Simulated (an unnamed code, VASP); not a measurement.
**Cross-check of Si between VASP and the unnamed code**

Wanted: the spread between two codes on one cell, functional and k mesh.

Program: the unnamed code. Level of theory: plane waves, with VASP 6.6.1 beside it; single point at PBEsol. Results are calculated unless marked as measured.

### Step 1. The starting structure

The cell holds 64 atoms: 64 Si. Its edges and angles: a = 10.877 Å, b = 10.877 Å, c = 10.877 Å, α = 90.0°, β = 90.0°, γ = 90.0°. It derives from Si.

### Step 2. VASP: single point, PBEsol

A single point gives forces, pressure and levels at one fixed geometry, so differences don't come from the geometry; what else differs is listed under the comparison.

Lines of VASP's logs that name or quote its potential files are left out.

Contents of INCAR:

```
SYSTEM = Si
PREC = Normal
ENCUT = 300
EDIFF = 1E-05
NELM = 120
ISMEAR = 0
SIGMA = 0.05
LREAL = Auto
ALGO = Fast
GGA = PS
LORBIT = 11
LWAVE = .FALSE.
LCHARG = .FALSE.
KPAR = 4
NCORE = 2
```

Contents of POSCAR:

```
Si
1.0
   10.8774530948      0.0000000000      0.0000000000
    0.0000000000     10.8774530948      0.0000000000
    0.0000000000      0.0000000000     10.8774530948
Si
64
Direct
    0.5000000000      0.0000000000      0.0000000000
    0.7500000000      0.2500000000      0.0000000000
    0.7500000000      0.0000000000      0.2500000000
    0.0000000000      0.0000000000      0.0000000000
    0.2500000000      0.2500000000      0.0000000000
    0.5000000000      0.5000000000      0.0000000000
    0.7500000000      0.7500000000      0.0000000000
    0.2500000000      0.0000000000      0.2500000000
    0.5000000000      0.2500000000      0.2500000000
    0.7500000000      0.5000000000      0.2500000000
    0.5000000000      0.0000000000      0.5000000000
    0.7500000000      0.2500000000      0.5000000000
    0.7500000000      0.0000000000      0.7500000000
    0.0000000000      0.5000000000      0.0000000000
    0.2500000000      0.7500000000      0.0000000000
    0.0000000000      0.2500000000      0.2500000000
    0.2500000000      0.5000000000      0.2500000000
    0.5000000000      0.7500000000      0.2500000000
    0.0000000000      0.0000000000      0.5000000000
    0.2500000000      0.2500000000      0.5000000000
    0.5000000000      0.5000000000      0.5000000000
    0.7500000000      0.7500000000      0.5000000000
    0.2500000000      0.0000000000      0.7500000000
    0.5000000000      0.2500000000      0.7500000000
    0.7500000000      0.5000000000      0.7500000000
    0.0000000000      0.7500000000      0.2500000000
    0.0000000000      0.5000000000      0.5000000000
    0.2500000000      0.7500000000      0.5000000000
    0.0000000000      0.2500000000      0.7500000000
    0.2500000000      0.5000000000      0.7500000000
    0.5000000000      0.7500000000      0.7500000000
    0.0000000000      0.7500000000      0.7500000000
    0.6250000000      0.1250000000      0.1250000000
    0.8750000000      0.3750000000      0.1250000000
    0.8750000000      0.1250000000      0.3750000000
    0.1250000000      0.1250000000      0.1250000000
    0.3750000000      0.3750000000      0.1250000000
    0.6250000000      0.6250000000      0.1250000000
    0.8750000000      0.8750000000      0.1250000000
    0.3750000000      0.1250000000      0.3750000000
    0.6250000000      0.3750000000      0.3750000000
    0.8750000000      0.6250000000      0.3750000000
    0.6250000000      0.1250000000      0.6250000000
    0.8750000000      0.3750000000      0.6250000000
    0.8750000000      0.1250000000      0.8750000000
    0.1250000000      0.6250000000      0.1250000000
    0.3750000000      0.8750000000      0.1250000000
    0.1250000000      0.3750000000      0.3750000000
    0.3750000000      0.6250000000      0.3750000000
    0.6250000000      0.8750000000      0.3750000000
    0.1250000000      0.1250000000      0.6250000000
    0.3750000000      0.3750000000      0.6250000000
    0.6250000000      0.6250000000      0.6250000000
    0.8750000000      0.8750000000      0.6250000000
    0.3750000000      0.1250000000      0.8750000000
    0.6250000000      0.3750000000      0.8750000000
    0.8750000000      0.6250000000      0.8750000000
    0.1250000000      0.8750000000      0.3750000000
    0.1250000000      0.6250000000      0.6250000000
    0.3750000000      0.8750000000      0.6250000000
    0.1250000000      0.3750000000      0.8750000000
    0.3750000000      0.6250000000      0.8750000000
    0.6250000000      0.8750000000      0.8750000000
    0.1250000000      0.8750000000      0.8750000000
```

Contents of KPOINTS:

```
Automatic mesh
0
Gamma
2 2 2
0 0 0
```

PAW data sets: Si (PBE family, release 64).

Started as:

```bash
mpirun -np 8 vasp_std
```

Numbers of over 12 decimals in the logs are rounded to 6 here.

Output:

```text
[banner, memory and clock lines left out]
running    8 mpi-ranks, on    1 nodes
[...]
|                                                                             |
|               ----> ADVICE to this user running VASP <----                  |
|                                                                             |
|     You enforced a specific xc type in the INCAR file but a different       |
|     [... a line on the potential file left out ...]
|     I HOPE YOU KNOW WHAT YOU ARE DOING!                                     |
|                                                                             |

 LDA part: xc-table for (Slater+PW92), standard interpolation
 POSCAR, INCAR and KPOINTS ok, starting setup
[...]
entering main loop
       N       E                     dE             d eps       ncg     rms          rms(c)
DAV:   1     0.443246111573E+03    0.44325E+03   -0.70298E+04  1288   0.846E+02
DAV:   2    -0.321126743750E+03   -0.76437E+03   -0.72386E+03  1548   0.155E+02
DAV:   3    -0.373346199565E+03   -0.52219E+02   -0.51411E+02  1560   0.371E+01
DAV:   4    -0.374588727294E+03   -0.12425E+01   -0.12344E+01  1528   0.686E+00
[...]
RMM:  14    -0.367541533592E+03   -0.25979E-04   -0.11974E-04  1421   0.240E-02    0.346E-01
RMM:  15    -0.367541561441E+03   -0.27849E-04   -0.36824E-05  1108   0.151E-02    0.759E-02
RMM:  16    -0.367541553616E+03    0.78252E-05   -0.11197E-05   868   0.678E-03
   1 F= -.36754155E+03 E0= -.36754155E+03  d E =-.247624E-11
```

From OUTCAR (step 2):

```text
  Total       -1.6752777     -1.6752777     -1.6752777      0.0000000      0.0000000      0.0000000
  in kB       -2.0855266     -2.0855266     -2.0855266      0.0000000      0.0000000      0.0000000
  external PRESSURE =      -2.0855266 kB  Pullay stress =       0.0000000 kB

 POSITION                                       TOTAL-FORCE (eV/Angst)
 -----------------------------------------------------------------------------------
      5.43873      0.00000      0.00000        -0.000000     -0.000000     -0.000000
      8.15809      2.71936      0.00000        -0.000000     -0.000000     -0.000000
      8.15809      0.00000      2.71936        -0.000000     -0.000000     -0.000000
      0.00000      0.00000      0.00000        -0.000000      0.000000     -0.000000
      2.71936      2.71936      0.00000        -0.000000      0.000000     -0.000000
      5.43873      5.43873      0.00000        -0.000000      0.000000     -0.000000
      8.15809      8.15809      0.00000        -0.000000      0.000000     -0.000000
      2.71936      0.00000      2.71936        -0.000000      0.000000     -0.000000
      5.43873      2.71936      2.71936        -0.000000     -0.000000     -0.000000
      8.15809      5.43873      2.71936        -0.000000      0.000000     -0.000000
      5.43873      0.00000      5.43873        -0.000000      0.000000     -0.000000
      8.15809      2.71936      5.43873        -0.000000      0.000000     -0.000000
      8.15809      0.00000      8.15809        -0.000000      0.000000     -0.000000
      0.00000      5.43873      0.00000        -0.000000      0.000000     -0.000000
[...]
-----------------------------------------------------------------------------------
    total drift:                               -0.000000     -0.000000     -0.000000

  FREE ENERGIE OF THE ION-ELECTRON SYSTEM (eV)
  ---------------------------------------------------
  free  energy   TOTEN  =      -367.5415536162 eV

  energy  without entropy=     -367.5415536162  energy(sigma->0) =     -367.54155362

[... 2 further parts left out ...]
```

The run ends at a pressure of -0.21 GPa.

### Step 3. The unnamed code: single point, PBEsol

The unnamed code runs on its default PAW (the set named soft_2) files.

The same cell, functional, mesh and smearing now go to the unnamed code, which takes its cutoff from its data sets.

Contents of input.yaml:

```yaml
crystal:
  lattice:
    - [10.8774530948, 0.0, 0.0]
    - [0.0, 10.8774530948, 0.0]
    - [0.0, 0.0, 10.8774530948]
  atoms:
    - { symbol: Si, position: [0.5, 0.0, 0.0] }
    - { symbol: Si, position: [0.75, 0.25, 0.0] }
    - { symbol: Si, position: [0.75, 0.0, 0.25] }
    - { symbol: Si, position: [0.0, 0.0, 0.0] }
    - { symbol: Si, position: [0.25, 0.25, 0.0] }
    - { symbol: Si, position: [0.5, 0.5, 0.0] }
    - { symbol: Si, position: [0.75, 0.75, 0.0] }
    - { symbol: Si, position: [0.25, 0.0, 0.25] }
    - { symbol: Si, position: [0.5, 0.25, 0.25] }
    - { symbol: Si, position: [0.75, 0.5, 0.25] }
    - { symbol: Si, position: [0.5, 0.0, 0.5] }
    - { symbol: Si, position: [0.75, 0.25, 0.5] }
    - { symbol: Si, position: [0.75, 0.0, 0.75] }
    - { symbol: Si, position: [0.0, 0.5, 0.0] }
    - { symbol: Si, position: [0.25, 0.75, 0.0] }
    - { symbol: Si, position: [0.0, 0.25, 0.25] }
    - { symbol: Si, position: [0.25, 0.5, 0.25] }
    - { symbol: Si, position: [0.5, 0.75, 0.25] }
    - { symbol: Si, position: [0.0, 0.0, 0.5] }
    - { symbol: Si, position: [0.25, 0.25, 0.5] }
    - { symbol: Si, position: [0.5, 0.5, 0.5] }
    - { symbol: Si, position: [0.75, 0.75, 0.5] }
    - { symbol: Si, position: [0.25, 0.0, 0.75] }
    - { symbol: Si, position: [0.5, 0.25, 0.75] }
    - { symbol: Si, position: [0.75, 0.5, 0.75] }
    - { symbol: Si, position: [0.0, 0.75, 0.25] }
    - { symbol: Si, position: [0.0, 0.5, 0.5] }
    - { symbol: Si, position: [0.25, 0.75, 0.5] }
    - { symbol: Si, position: [0.0, 0.25, 0.75] }
    - { symbol: Si, position: [0.25, 0.5, 0.75] }
    - { symbol: Si, position: [0.5, 0.75, 0.75] }
    - { symbol: Si, position: [0.0, 0.75, 0.75] }
    - { symbol: Si, position: [0.625, 0.125, 0.125] }
    - { symbol: Si, position: [0.875, 0.375, 0.125] }
    - { symbol: Si, position: [0.875, 0.125, 0.375] }
    - { symbol: Si, position: [0.125, 0.125, 0.125] }
    - { symbol: Si, position: [0.375, 0.375, 0.125] }
    - { symbol: Si, position: [0.625, 0.625, 0.125] }
    - { symbol: Si, position: [0.875, 0.875, 0.125] }
    - { symbol: Si, position: [0.375, 0.125, 0.375] }
    - { symbol: Si, position: [0.625, 0.375, 0.375] }
    - { symbol: Si, position: [0.875, 0.625, 0.375] }
    - { symbol: Si, position: [0.625, 0.125, 0.625] }
    - { symbol: Si, position: [0.875, 0.375, 0.625] }
    - { symbol: Si, position: [0.875, 0.125, 0.875] }
    - { symbol: Si, position: [0.125, 0.625, 0.125] }
    - { symbol: Si, position: [0.375, 0.875, 0.125] }
    - { symbol: Si, position: [0.125, 0.375, 0.375] }
    - { symbol: Si, position: [0.375, 0.625, 0.375] }
    - { symbol: Si, position: [0.625, 0.875, 0.375] }
    - { symbol: Si, position: [0.125, 0.125, 0.625] }
    - { symbol: Si, position: [0.375, 0.375, 0.625] }
    - { symbol: Si, position: [0.625, 0.625, 0.625] }
    - { symbol: Si, position: [0.875, 0.875, 0.625] }
    - { symbol: Si, position: [0.375, 0.125, 0.875] }
    - { symbol: Si, position: [0.625, 0.375, 0.875] }
    - { symbol: Si, position: [0.875, 0.625, 0.875] }
    - { symbol: Si, position: [0.125, 0.875, 0.375] }
    - { symbol: Si, position: [0.125, 0.625, 0.625] }
    - { symbol: Si, position: [0.375, 0.875, 0.625] }
    - { symbol: Si, position: [0.125, 0.375, 0.875] }
    - { symbol: Si, position: [0.375, 0.625, 0.875] }
    - { symbol: Si, position: [0.625, 0.875, 0.875] }
    - { symbol: Si, position: [0.125, 0.875, 0.875] }
hamiltonian:
  xc: pbesol
  pseudopotentials: { kind: paw }
kpoints:
  mp_grid: { grid: [2, 2, 2] }
scf:
  occupations: { method: gaussian, width: 0.05 }
  n_extra_bands: 20
output:
  forces: true
  stress: true
  eigenvalues: true
```

Started as:

```bash
dft run input.yaml --threads 16 --pin off --max-ram 36864MiB --backend cpu --events-out ev --progress --plain --runs-dir out
```

Output:

```text
scf.n_extra_bands = 20 over 128 filled bands (N_el = 256.0): the run solves 148 bands
Engine: dft, aarch64-unknown-linux-gnu
Pseudopotentials: kind: paw
Pseudopotential: Si, paw, valence charge 4, recommended cutoff 420 eV (normal), Si.paw
Functional definition: PBEsol
  exchange = pbesol_x
  correlation = pbesol_c
Crystal: 64 atoms, lattice volume = 1287.009 Å³
Basis set: ecut = 420 eV, 25269 PW (Γ), exchange–correlation on 150×150×150 points (8 copies of the dense FFT grid, shifted against one another)
Bands: 148, of which v1, the nominal top of the filled ones, is band 128 counted from 1 (127 counted from 0)
Symmetry: 1536 space group operations
Space group: Fd-3m (ITA 227), of the structure as read, at distance tolerance 1.1e-4 Å
k-points: 4 of 8
Non-local potential: Si, projectors of the file, l = 0: 2, l = 1: 2, l = 2: 2
PAW form: soft (Blöchl's): semilocal exchange-correlation on the pseudo side does not see the compensation charge
PAW frozen core: Si, regenerated for the run's functional, and the local potential with it (the file was generated under x = pbe(κ = 0.804, μ = 0.219515), c = pbe(β = 0.066725))
PAW one-centre angular grid: Si, 110 points (default); XC on 64 Gauss nodes
Initial density: superposition of atomic densities (neutral atoms: chi_scale 0, normalization atom), corrected by the library's trained network
Initial wavefunctions: pseudopotential atomic-orbital guess
Functional: x = pbesol(κ = 0.804, μ = 0.123457), c = pbesol(β = 0.046)
SCF iter   1: F=—  HF=-39775.358122 eV  |F-HF|=—  |Δ(HF+E_count)|=         —  Δρ=2.76e-3  dr2=1.12e-1  ethr=1.77e-3  ⟨swp⟩=6.5  Hψ=2756  notcnv=0
preconditioner: auto → Resta (q_TF=auto, 2.084 Å⁻¹)  ε∞=7.0  [insulator: Δε(μ)=0.493 eV  Ē_g=6.767 eV  σ=0.050 eV  W_gap=1.00  n_scr=202 (ndim 8)  ℏωp=16.6 eV  f_vac=0.000  D(μ)=0.00/eV (n_scr^D=0)  ε∞_Penn≈7.0]
SCF iter   2: F=—  HF=-39775.347293 eV  |F-HF|=—  |Δ(HF+E_count)|=   1.08e-2  Δρ=1.56e-3  dr2=3.87e-2  ethr=4.39e-5  ⟨swp⟩=1.5  Hψ=691  notcnv=0  defer=6
SCF iter   3: F=—  HF=-39775.341318 eV  |F-HF|=—  |Δ(HF+E_count)|=   5.97e-3  Δρ=1.91e-4  dr2=6.40e-4  ethr=1.51e-5  ⟨swp⟩=2.5  Hψ=1085  notcnv=0  defer=6
SCF iter   4: F=—  HF=-39775.341797 eV  |F-HF|=—  |Δ(HF+E_count)|=   4.79e-4  Δρ=4.92e-5  dr2=2.84e-5  ethr=2.50e-7  ⟨swp⟩=2.0  Hψ=1058  notcnv=0  defer=6
SCF iter   5: F=—  HF=-39775.341069 eV  |F-HF|=—  |Δ(HF+E_count)|=   7.27e-4  Δρ=7.26e-6  dr2=5.60e-7  ethr=1.11e-8  ⟨swp⟩=2.0  Hψ=1065  notcnv=0  defer=6
SCF iter   6: F=-39775.341070 eV  HF=-39775.341070 eV  |F-HF|=5.93e-9  |Δ(HF+E_count)|=   3.92e-7  Δρ=6.79e-7  dr2=3.52e-9  ethr=3.91e-11  ⟨swp⟩=11.0  Hψ=2962  notcnv=0
SCF 1 converged in 6 iterations: F = -39775.341070 eV  dr2 = 3.52e-9
  greatest PAW one-centre occupation: 0.636 electrons in one spin orbital (limit 2), on the Si atom at site 63 (counted from 0), in its partial waves of l = 0
SCF converged after 6 iterations
Free energy (F): -39775.341070 eV
Harris-Foulkes:  -39775.341070 eV  (|F-HF|=5.93e-9)
Internal energy: -39775.341070 eV  (E = F + TS)
E sigma→0 (E₀):  -39775.341070 eV
Fermi energy:    6.393039 eV
--- Per-component energies (eV) ---
  E_band       = 272.718711
  E_kinetic    = 2574.647635
  E_local      = -1756.720849  (includes V_loc(G=0)·N_el)
  E_nonlocal   = 1666.037738
  E_hartree    = 470.410190
  E_xc         = -3497.184640
  E_vxc        = -2994.261727  (∫ρ·V_xc dr)
  E_paw        = -31932.326069  (= ΣΔE_a)
  E_vpaw       = -157.804623  (= ΣTr[D̂ρ^β])
  E_aug_tail   = 0.000388  (compensation charges beyond the density's cutoff)
  E_ewald      = -7302.225344
  E_core_change = 2.019882  (= ΣΔE_core)
  E_smearing   = -0.000000  (= −TS)
  E_closure    = 0.000000  (closes the sum)
  Σ components = -39775.341070   (vs F -39775.341070, Δ=0.00e0)
--- Forces (eV/Å), atoms counted from 1 ---
  atom   1  Si     0.00000000     0.00000000    -0.00000000
  atom   2  Si     0.00000000    -0.00000000     0.00000000
  atom   3  Si    -0.00000000    -0.00000000    -0.00000000
  atom   4  Si     0.00000000    -0.00000000     0.00000000
  atom   5  Si    -0.00000000     0.00000000    -0.00000000
  atom   6  Si     0.00000000     0.00000000     0.00000000
  atom   7  Si    -0.00000000     0.00000000     0.00000000
  atom   8  Si     0.00000000    -0.00000000     0.00000000
  atom   9  Si     0.00000000     0.00000000     0.00000000
  atom  10  Si    -0.00000000    -0.00000000     0.00000000
  atom  11  Si    -0.00000000    -0.00000000    -0.00000000
  atom  12  Si     0.00000000    -0.00000000     0.00000000
  atom  13  Si    -0.00000000    -0.00000000     0.00000000
  atom  14  Si     0.00000000     0.00000000    -0.00000000
  atom  15  Si    -0.00000000     0.00000000     0.00000000
  atom  16  Si    -0.00000000    -0.00000000     0.00000000
  atom  17  Si     0.00000000     0.00000000     0.00000000
  atom  18  Si    -0.00000000     0.00000000     0.00000000
  atom  19  Si     0.00000000    -0.00000000     0.00000000
  atom  20  Si    -0.00000000    -0.00000000    -0.00000000
  atom  21  Si     0.00000000    -0.00000000     0.00000000
  atom  22  Si    -0.00000000     0.00000000     0.00000000
  atom  23  Si    -0.00000000     0.00000000    -0.00000000
  atom  24  Si     0.00000000     0.00000000     0.00000000
[...]
atom  57  Si     0.00000000     0.00000000    -0.00000000
  atom  58  Si     0.00000000     0.00000000     0.00000000
  atom  59  Si    -0.00000000     0.00000000     0.00000000
  atom  60  Si    -0.00000000     0.00000000     0.00000000
  atom  61  Si     0.00000000     0.00000000    -0.00000000
  atom  62  Si     0.00000000    -0.00000000    -0.00000000
  atom  63  Si     0.00000000    -0.00000000     0.00000000
  atom  64  Si     0.00000000    -0.00000000    -0.00000000
  max |Σ_I F_I| component: 2.11e-24 eV/Å
--- Stress (GPa, compression-positive) ---
       -0.240403      -0.000000      -0.000000
        0.000000      -0.240403       0.000000
        0.000000       0.000000      -0.240403
  P = ⅓ Tr σ = -0.2404 GPa (-2.404 kbar)
--- Band table (eV) ---
  k-point 0: bands = [... 124 lower, 4.9383, 6.1377, 6.1377, 6.1377, 6.7395, 6.7395, 6.7395, 6.7395, ... 16 higher]
  k-point 1: bands = [... 124 lower, 5.3243, 5.3243, 5.3243, 5.3243, 6.6517, 6.6517, 7.5668, 7.5668, ... 16 higher]
  k-point 2: bands = [... 124 lower, 5.8461, 5.8461, 5.8461, 5.8461, 7.2376, 7.2376, 7.2376, 7.2376, ... 16 higher]
  k-point 3: bands = [... 124 lower, 5.3755, 5.3755, 5.3755, 5.3755, 7.5592, 7.5592, 7.5592, 7.5592, ... 16 higher]
```

The job ended after 4.3 s (16 threads of Arm Neoverse V2, shared host; peak memory 5 GiB).

In the SCF lines HF is the Harris–Foulkes energy and dr2 the Hartree energy of the density residual, in eV; the loop may stop once dr2 is under the threshold and the program's other checks hold. Hψ counts applications of the Hamiltonian.

The run ends at a pressure of -0.24 GPa.

### Step 4. Comparison

Known differences besides the PAW data sets themselves: the cutoff is 420 eV in the unnamed code and 300 eV in VASP (PREC = Normal, projectors in real space); the unnamed code makes its cores anew for this functional, VASP keeps those of its PBE data sets; VASP leaves aspherical gradient terms in its spheres out (LASPH is not set), the unnamed code keeps them. Total energies have different zeros and are not compared.

Compared:

```csv
quantity,unnamed code,VASP,difference
pressure (GPa),-0.24,-0.21,-0.03
gap on the k mesh (eV),0.514,0.510,+0.004
```

The unnamed code's pressure holds a Pulay correction of 0.03 GPa; VASP's holds none.

### Step 5. What came out

| Property | Result |
| --- | --- |
| difference in gap on the k mesh (single point, PBEsol) | 0.0037 eV |

The difference in gap on the k mesh is 0.0037 eV (single point, PBEsol), within the 0.08 eV picked in this series as the mark of a large difference. How closely two codes agree says nothing of how well the functional describes the real material.

[Lines on the potential files, build, host, timing and source positions are cut from VASP's logs without a mark.]

[Logs are printed without paths, hosts, clocks, repeated set-up lines and the standing remarks that a program may print on its own settings, such as how far it seeks lower states.]

[Hosts, paths, dates, database ids (printed as entryN), source tags and the programs' standing remarks are cut or masked in the printed files.]
